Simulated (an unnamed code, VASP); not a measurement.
## Te2Pt: VASP beside the unnamed code

Wanted: the spread between two codes on one cell, functional and k mesh. The cell is taken from a series of runs on this material, whose earlier steps may have relaxed, scaled, displaced or heated it; both programs get it as it stands.

Method: plane waves, with VASP 6.6.1 beside it; LDA, in the unnamed code.

## 1. The structure

The cell holds 3 atoms: 1 Pt and 2 Te. Cell: a = 3.977 Å, b = 3.977 Å, c = 30.424 Å, α = 90.0°, β = 90.0°, γ = 120.0°. Vacuum lies along c.

Coordinates:

```cif
data_structure
_symmetry_space_group_name_H-M 'P 1'
_symmetry_Int_Tables_number 1
_cell_length_a 3.9769
_cell_length_b 3.9769
_cell_length_c 30.4240
_cell_angle_alpha 90.000
_cell_angle_beta 90.000
_cell_angle_gamma 120.000
_cell_volume 416.71
loop_
_atom_site_label
_atom_site_type_symbol
_atom_site_fract_x
_atom_site_fract_y
_atom_site_fract_z
_atom_site_occupancy
Pt1 Pt 0.00000 0.00000 0.32869 1
Te2 Te 0.33333 0.66667 0.37315 1
Te3 Te 0.66667 0.33333 0.28423 1
```

## 2. VASP: zone-centre phonons, LDA, pair 1

Second derivatives magnify differences that forces hide, and they need a tight electronic threshold.

Lines of VASP's logs that name or quote its potential files are left out.

File INCAR:

```
SYSTEM = Te2Pt
PREC = Accurate
ENCUT = 500
EDIFF = 1E-08
NELM = 120
ISMEAR = 0
SIGMA = 0.01
LREAL = .FALSE.
ALGO = Normal
GGA = PW92
NBANDS = 17
LASPH = .TRUE.
LORBIT = 11
LWAVE = .FALSE.
LCHARG = .FALSE.
ISIF = 2
IBRION = 8
GGA_COMPAT = .FALSE.
EFERMI = MIDGAP
NELMDL = -8
KPAR = 2
```

File POSCAR:

```
Te2Pt
1.0
    3.9768741803      0.0000000000      0.0000000000
   -1.9884370901      3.4440740678      0.0000000000
    0.0000000000      0.0000000000     30.4240000000
Pt Te
1 2
Direct
    0.0000000000      0.0000000000      0.3286878780
    0.3333333333      0.6666666667      0.3731480934
    0.6666666667      0.3333333333      0.2842276626
```

File KPOINTS:

```
Automatic mesh
0
Gamma
9 9 1
0 0 0
```

Potentials, in the order of the species: Pt and Te (LDA family, release 64).

The run is started by

```console
mpirun -np 2 vasp_std
```

Numbers of over 12 decimals in the logs are rounded to 6 here.

The log of the run:

```text
[banner, memory and clock lines left out]
running    2 mpi-ranks, on    1 nodes
 distrk:  each k-point on    1 cores,    2 groups
 distr:  one band on    1 cores,    1 groups

 POSCAR found type information on POSCAR PtTe
 POSCAR found :  2 types and       3 ions
|                                                                             |
|               ----> ADVICE to this user running VASP <----                  |
|                                                                             |
|     You enforced a specific xc type in the INCAR file but a different       |
|     [... a line on the potential file left out ...]
|     I HOPE YOU KNOW WHAT YOU ARE DOING!                                     |
|                                                                             |

 LDA part: xc-table for (Slater(with rela. corr.)+PW92), standard interpolation
 POSCAR, INCAR and KPOINTS ok, starting setup
 FFT: planning ... GRIDC
 FFT: planning ... GRID_SOFT
 FFT: planning ... GRID
 WAVECAR not read
 entering main loop
       N       E                     dE             d eps       ncg     rms          rms(c)
DAV:   1     0.161812520103E+03    0.16181E+03   -0.62691E+03   408   0.852E+02
DAV:   2     0.123011069659E+01   -0.16058E+03   -0.15170E+03   687   0.146E+02
DAV:   3    -0.161926505022E+02   -0.17423E+02   -0.17313E+02   505   0.615E+01
DAV:   4    -0.165252040316E+02   -0.33255E+00   -0.33231E+00   613   0.101E+01
DAV:   5    -0.165308720452E+02   -0.56680E-02   -0.56678E-02   637   0.128E+00
DAV:   6    -0.165309516216E+02   -0.79576E-04   -0.79576E-04   591   0.110E-01
DAV:   7    -0.165309549623E+02   -0.33408E-05   -0.33407E-05   678   0.203E-02
DAV:   8    -0.165309550595E+02   -0.97149E-07   -0.97184E-07   600   0.237E-03    0.126E+01
DAV:   9    -0.161164909484E+02    0.41446E+00   -0.26143E+00   432   0.138E+01    0.770E+00
DAV:  10    -0.160313136213E+02    0.85177E-01   -0.10431E+00   471   0.934E+00    0.299E+00
DAV:  11    -0.159527577193E+02    0.78556E-01   -0.16079E-01   508   0.384E+00    0.712E-01
DAV:  12    -0.159500968343E+02    0.26609E-02   -0.43194E-02   514   0.150E+00    0.294E-01
DAV:  13    -0.159500884676E+02    0.83668E-05   -0.18390E-03   544   0.312E-01    0.279E-01
DAV:  14    -0.159501836199E+02   -0.95152E-04   -0.10871E-04   517   0.664E-02    0.103E-01
[...]
DAV:  25    -0.159503671196E+02   -0.49026E-06   -0.19195E-08   438   0.833E-04    0.634E-04
DAV:  26    -0.159503672639E+02   -0.14427E-06   -0.17904E-09   468   0.385E-04    0.342E-04
DAV:  27    -0.159503674439E+02   -0.18006E-06   -0.11881E-09   405   0.194E-04    0.680E-05
DAV:  28    -0.159503675906E+02   -0.14661E-06   -0.66006E-10   435   0.992E-05    0.349E-04
DAV:  29    -0.159503676192E+02   -0.28623E-07    0.16751E-10   440   0.438E-05    0.141E-04
DAV:  30    -0.159503676500E+02   -0.30847E-07    0.25865E-10   394   0.445E-05    0.451E-05
DAV:  31    -0.159503676623E+02   -0.12260E-07    0.32503E-10   403   0.343E-05    0.311E-05
DAV:  32    -0.159503676681E+02   -0.57682E-08    0.34195E-10   373   0.196E-05
   1 F= -.15950368E+02 E0= -.15950368E+02  d E =0.000000E+00
 Linear response reoptimize wavefunctions to high precision
DAV:   1    -0.159503676702E+02   -0.20991E-08    0.36349E-10   393   0.682E-06
DAV:   2    -0.159503676702E+02   -0.57298E-10    0.37201E-10   374   0.211E-06
 Linear response DOF=           4
 Linear response progress:
  Degree of freedom:   1/  4
       N       E                     dE             d eps       ncg     rms          rms(c)
RMM:   1    -0.256847605884E+00   -0.25685E+00   -0.25535E-01  1554   0.331E+00
RMM:   2    -0.251593677303E+00    0.52539E-02   -0.68863E-03  1295   0.492E-01    0.186E-01
RMM:   3    -0.251529648087E+00    0.64029E-04   -0.33891E-04  1310   0.117E-01    0.113E-01
RMM:   4    -0.252006281911E+00   -0.47663E-03   -0.55404E-04  1356   0.129E-01    0.186E-02
RMM:   5    -0.251954830342E+00    0.51452E-04   -0.34527E-05  1366   0.364E-02    0.821E-03
RMM:   6    -0.251953125004E+00    0.17053E-05   -0.50179E-06  1419   0.121E-02    0.215E-03
RMM:   7    -0.251942441352E+00    0.10684E-04   -0.66783E-07  1463   0.436E-03    0.157E-03
RMM:   8    -0.251935691182E+00    0.67502E-05   -0.37929E-07  1460   0.149E-03    0.589E-04
RMM:   9    -0.251931487411E+00    0.42038E-05   -0.44713E-07  1483   0.989E-04    0.249E-04
RMM:  10    -0.251932142807E+00   -0.65540E-06   -0.27675E-07  1465   0.505E-04    0.508E-05
RMM:  11    -0.251932613366E+00   -0.47056E-06   -0.19095E-07  1535   0.135E-04    0.112E-05
RMM:  12    -0.251932721500E+00   -0.10813E-06   -0.31142E-08  1512   0.294E-05    0.466E-06
RMM:  13    -0.251932749779E+00   -0.28279E-07   -0.15329E-08  1554   0.158E-05    0.380E-06
RMM:  14    -0.251932721687E+00    0.28092E-07    0.29360E-11  1482   0.676E-06    0.173E-06
RMM:  15    -0.251932711211E+00    0.10477E-07    0.47333E-10  1417   0.509E-06    0.298E-07
RMM:  16    -0.251932713420E+00   -0.22091E-08    0.14477E-09  1158   0.371E-06    0.183E-07
 first order change of Fermi-energy   0.11366E-02
 force on displaced ion       1 direction 1 : -13.263   0.000   0.000
 Linear response progress:
  Degree of freedom:   2/  4
       N       E                     dE             d eps       ncg     rms          rms(c)
RMM:   1    -0.288500372059E+00   -0.28850E+00   -0.25407E-01   766   0.331E+00
RMM:   2    -0.283121210194E+00    0.53792E-02   -0.69506E-03   638   0.517E-01    0.197E-01
RMM:   3    -0.282995815544E+00    0.12539E-03   -0.43884E-04   634   0.134E-01    0.111E-01
RMM:   4    -0.283396722750E+00   -0.40091E-03   -0.60794E-04   690   0.131E-01    0.236E-02
RMM:   5    -0.283431374982E+00   -0.34652E-04   -0.18342E-05   713   0.274E-02    0.145E-02
RMM:   6    -0.283421530332E+00    0.98447E-05   -0.12972E-05   699   0.187E-02    0.315E-03
RMM:   7    -0.283410168757E+00    0.11362E-04   -0.47819E-07   727   0.414E-03    0.158E-03
RMM:   8    -0.283399552638E+00    0.10616E-04   -0.71790E-08   720   0.156E-03    0.453E-04
RMM:   9    -0.283397416262E+00    0.21364E-05   -0.11647E-08   737   0.453E-04    0.229E-04
RMM:  10    -0.283397842490E+00   -0.42623E-06    0.80367E-10   727   0.276E-04    0.997E-05
RMM:  11    -0.283397708225E+00    0.13426E-06    0.85800E-09   734   0.214E-04    0.952E-05
RMM:  12    -0.283397353269E+00    0.35496E-06    0.70855E-08   737   0.139E-04    0.656E-05
RMM:  13    -0.283397636769E+00   -0.28350E-06    0.24627E-07   747   0.202E-04    0.189E-05
RMM:  14    -0.283397667222E+00   -0.30453E-07    0.53755E-07   760   0.588E-05    0.146E-05
RMM:  15    -0.283397623707E+00    0.43515E-07   -0.11129E-07   783   0.585E-05    0.113E-05
RMM:  16    -0.283397603089E+00    0.20617E-07    0.59094E-08   792   0.493E-05    0.641E-06
RMM:  17    -0.283397638583E+00   -0.35494E-07   -0.10442E-08   790   0.301E-05    0.272E-06
RMM:  18    -0.283397641573E+00   -0.29897E-08    0.68018E-09   730   0.159E-05    0.306E-06
 first order change of Fermi-energy   0.19723E-02
 force on displaced ion       1 direction 3 :   0.000  -0.000 -13.724
 Linear response progress:
  Degree of freedom:   3/  4
       N       E                     dE             d eps       ncg     rms          rms(c)
RMM:   1    -0.433941629325E-01   -0.43394E-01    0.35400E-02  3458   0.109E+00
RMM:   2    -0.428561030297E-01    0.53806E-03   -0.20257E-03  2323   0.237E-01    0.903E-02
RMM:   3    -0.427975099064E-01    0.58593E-04   -0.12340E-04  2314   0.627E-02    0.578E-02
RMM:   4    -0.427259266261E-01    0.71583E-04   -0.27159E-05  2402   0.297E-02    0.904E-03
RMM:   5    -0.427155431252E-01    0.10384E-04   -0.15018E-06  2475   0.728E-03    0.416E-03
RMM:   6    -0.427102116929E-01    0.53314E-05   -0.57359E-07  2481   0.253E-03    0.147E-03
RMM:   7    -0.427095309288E-01    0.68076E-06   -0.26652E-08  2516   0.691E-04    0.582E-04
RMM:   8    -0.427092837770E-01    0.24715E-06   -0.44289E-08  2542   0.265E-04    0.111E-04
RMM:   9    -0.427092694043E-01    0.14373E-07   -0.14667E-08  2531   0.962E-05    0.397E-05
RMM:  10    -0.427092631848E-01    0.62195E-08   -0.12670E-08  2515   0.438E-05    0.707E-06
 first order change of Fermi-energy   0.43965E+00
 force on displaced ion       2 direction 1 :  -7.492  -0.001   0.001
 Linear response progress:
  Degree of freedom:   4/  4
       N       E                     dE             d eps       ncg     rms          rms(c)
RMM:   1    -0.768305389705E-01   -0.76831E-01    0.30109E-02   935   0.106E+00
RMM:   2    -0.758568166552E-01    0.97372E-03   -0.17869E-03   673   0.231E-01    0.155E-01
RMM:   3    -0.756864009865E-01    0.17042E-03   -0.15320E-04   698   0.646E-02    0.106E-01
RMM:   4    -0.755451063820E-01    0.14129E-03   -0.96397E-05   737   0.454E-02    0.175E-02
RMM:   5    -0.755493338554E-01   -0.42275E-05   -0.59772E-06   724   0.129E-02    0.115E-02
RMM:   6    -0.755603654402E-01   -0.11032E-04   -0.24781E-06   726   0.698E-03    0.401E-03
RMM:   7    -0.755615055457E-01   -0.11401E-05   -0.26492E-07   733   0.238E-03    0.167E-03
RMM:   8    -0.755620608208E-01   -0.55528E-06    0.17798E-09   730   0.144E-03    0.131E-03
RMM:   9    -0.755639646784E-01   -0.19039E-05    0.36583E-08   724   0.789E-04    0.494E-04
RMM:  10    -0.755654496083E-01   -0.14849E-05   -0.30694E-08   736   0.419E-04    0.446E-04
RMM:  11    -0.755673420213E-01   -0.18924E-05    0.24309E-08   731   0.432E-04    0.114E-04
RMM:  12    -0.755692248488E-01   -0.18828E-05    0.15936E-07   760   0.407E-04    0.270E-04
RMM:  13    -0.755698505399E-01   -0.62569E-06    0.16713E-08   777   0.226E-04    0.581E-05
RMM:  14    -0.755700347110E-01   -0.18417E-06   -0.77283E-08   762   0.652E-05    0.460E-05
RMM:  15    -0.755700717374E-01   -0.37026E-07   -0.14556E-07   799   0.122E-04    0.507E-05
RMM:  16    -0.755700872760E-01   -0.15539E-07   -0.21041E-07   781   0.371E-05    0.508E-05
 first order change of Fermi-energy   0.32398E+00
 force on displaced ion       2 direction 3 :   0.000  -0.000  -9.322
 Linear response finished
```

OUTCAR, selected parts (step 2):

```text
ion  position               nearest neighbor table
   1  0.000  0.000  0.329-   3 2.66   2 2.66   3 2.66   2 2.66   3 2.66   2 2.66
   2  0.333  0.667  0.373-   1 2.66   1 2.66   1 2.66   3 3.55   3 3.55   3 3.55
   3  0.667  0.333  0.284-   1 2.66   1 2.66   1 2.66   2 3.55   2 3.55   2 3.55

  LATTYP: Found a hexagonal cell.
 ALAT       =     3.9768741803
 C/A-ratio  =     7.6502294568

 Subroutine GETGRP returns: Found 12 space group operations
 (whereof  6 operations were pure point group operations)

The static configuration has the point symmetry C_3v.
 The point group associated with its full space group is D_3d.

 Found     12 irreducible k-points:

   k-points           NKPTS =     12   k-points in BZ     NKDIM =     12   number of bands    NBANDS=     17

   dimension x,y,z NGX =    30 NGY =   30 NGZ =  224
   dimension x,y,z NGXF=    60 NGYF=   60 NGZF=  448

   ENCUT  =  500.0 eV  36.75 Ry    6.06 a.u.   7.25  7.25 55.47*2*pi/ulx,y,z

   NELECT =      22.0000    total number of electrons

 k-points in reciprocal lattice and weights: Automatic mesh
   0.00000000  0.00000000  0.00000000       0.012
   0.11111111 -0.00000000  0.00000000       0.074
   0.22222222 -0.00000000  0.00000000       0.074
   0.33333333 -0.00000000  0.00000000       0.074
   0.44444444 -0.00000000  0.00000000       0.074
   0.11111111  0.11111111  0.00000000       0.074
   0.22222222  0.11111111  0.00000000       0.148
   0.33333333  0.11111111  0.00000000       0.148
   0.44444444  0.11111111  0.00000000       0.074
   0.22222222  0.22222222  0.00000000       0.074
   0.33333333  0.22222222  0.00000000       0.148
   0.33333333  0.33333333  0.00000000       0.025

 average (electrostatic) potential at core
       1 -77.2697       2 -98.0029       3 -98.0029

  Total       -0.6859277     -0.6859277      0.0549299     -0.0000000      0.0000000      0.0000000
  in kB       -2.6372923     -2.6372923      0.2111974     -0.0000000      0.0000000      0.0000000
  external PRESSURE =      -1.6877957 kB  Pullay stress =       0.0000000 kB

  energy-cutoff  :      500.00
  volume of cell :      416.71
      direct lattice vectors                 reciprocal lattice vectors
     3.976874180  0.000000000  0.000000000     0.251453769  0.145176901  0.000000000
    -1.988437090  3.444074068  0.000000000     0.000000000  0.290353802  0.000000000
     0.000000000  0.000000000 30.424000000     0.000000000  0.000000000  0.032868788

 POSITION                                       TOTAL-FORCE (eV/Angst)
 -----------------------------------------------------------------------------------
      0.00000      0.00000     10.00000        -0.000000      0.000000     -0.000000
     -0.00000      2.29605     11.35266        -0.000000      0.000000      0.025863
      1.98844      1.14802      8.64734         0.000000     -0.000000     -0.025863
 -----------------------------------------------------------------------------------
    total drift:                               -0.000000     -0.000000     -0.000006

 Eigenvectors and eigenvalues of the dynamical matrix
 ----------------------------------------------------

   1 f  =    5.507572 THz    34.605095 2PiTHz  183.712824 cm-1    22.777477 meV
             X         Y         Z           dx          dy          dz
      0.000000  0.000000 10.000000    -0.000000   -0.000000   -0.752866
     -0.000000  2.296049 11.352658    -0.000000    0.000000    0.465399
      1.988437  1.148025  8.647342     0.000000   -0.000000    0.465399

   2 f  =    5.414883 THz    34.022710 2PiTHz  180.621038 cm-1    22.394145 meV
             X         Y         Z           dx          dy          dz
      0.000000  0.000000 10.000000    -0.500782   -0.562054    0.000000
     -0.000000  2.296049 11.352658     0.309644    0.347530    0.000000
      1.988437  1.148025  8.647342     0.309644    0.347530    0.000000

   3 f  =    5.414883 THz    34.022710 2PiTHz  180.621038 cm-1    22.394145 meV
             X         Y         Z           dx          dy          dz
      0.000000  0.000000 10.000000     0.562054   -0.500782   -0.000000
     -0.000000  2.296049 11.352658    -0.347530    0.309644    0.000000
      1.988437  1.148025  8.647342    -0.347530    0.309644   -0.000000

   4 f  =    4.750689 THz    29.849461 2PiTHz  158.465935 cm-1    19.647263 meV
             X         Y         Z           dx          dy          dz
      0.000000  0.000000 10.000000    -0.000000   -0.000000    0.000000
     -0.000000  2.296049 11.352658    -0.000000    0.000000    0.707107
      1.988437  1.148025  8.647342     0.000000   -0.000000   -0.707107

   5 f  =    3.999427 THz    25.129139 2PiTHz  133.406515 cm-1    16.540292 meV
             X         Y         Z           dx          dy          dz
      0.000000  0.000000 10.000000     0.000000    0.000000   -0.000000
     -0.000000  2.296049 11.352658     0.470395    0.527948   -0.000000
      1.988437  1.148025  8.647342    -0.470395   -0.527948    0.000000

   6 f  =    3.999427 THz    25.129139 2PiTHz  133.406515 cm-1    16.540292 meV
             X         Y         Z           dx          dy          dz
      0.000000  0.000000 10.000000    -0.000000    0.000000    0.000000
     -0.000000  2.296049 11.352658    -0.527948    0.470395   -0.000000
      1.988437  1.148025  8.647342     0.527948   -0.470395    0.000000

   7 f/i=    0.000268 THz     0.001685 2PiTHz    0.008947 cm-1     0.001109 meV
             X         Y         Z           dx          dy          dz
      0.000000  0.000000 10.000000     0.000000   -0.000000    0.658174
     -0.000000  2.296049 11.352658     0.000000   -0.000000    0.532356
      1.988437  1.148025  8.647342     0.000000   -0.000000    0.532356

   8 f/i=    0.000390 THz     0.002449 2PiTHz    0.013000 cm-1     0.001612 meV
             X         Y         Z           dx          dy          dz
      0.000000  0.000000 10.000000    -0.621606   -0.216609    0.000000
     -0.000000  2.296049 11.352658    -0.502656   -0.175159    0.000000
      1.988437  1.148025  8.647342    -0.502656   -0.175159    0.000000

   9 f/i=    0.000390 THz     0.002449 2PiTHz    0.013000 cm-1     0.001612 meV
             X         Y         Z           dx          dy          dz
      0.000000  0.000000 10.000000    -0.216609    0.621606    0.000000
     -0.000000  2.296049 11.352658    -0.175159    0.502656    0.000000
      1.988437  1.148025  8.647342    -0.175159    0.502656    0.000000

 ELASTIC MODULI CONTR FROM IONIC RELAXATION (kBar)
 Direction    XX          YY          ZZ          XY          YZ          ZX
 --------------------------------------------------------------------------------
 XX        -131.1584    -73.5971   -130.0187     -0.0000     58.7655      0.0000
 YY         -73.5971   -131.1584   -130.0187     -0.0000    -58.7655     -0.0000
 ZZ        -130.0187   -130.0187   -165.1225     -0.0000      0.0000      0.0000
 XY          -0.0000     -0.0000     -0.0000    -28.7806     -0.0000     53.9306
 YZ          58.7655    -58.7655      0.0000     -0.0000   -119.9899     -0.0000
 ZX           0.0000     -0.0000      0.0000     53.9306     -0.0000   -101.0581
 --------------------------------------------------------------------------------
```

(Part 1 of 2 ends here.)

[Lines on the potential files, build, host, timing and source positions are cut from VASP's logs without a mark.]

[Logs are printed without paths, hosts, clocks, repeated set-up lines and the standing remarks that a program may print on its own settings, such as how far it seeks lower states.]

[Hosts, paths, dates, database ids (printed as entryN), source tags and the programs' standing remarks are cut or masked in the printed files.]

[VASP runs that did not converge can be left out without a line of their own.]
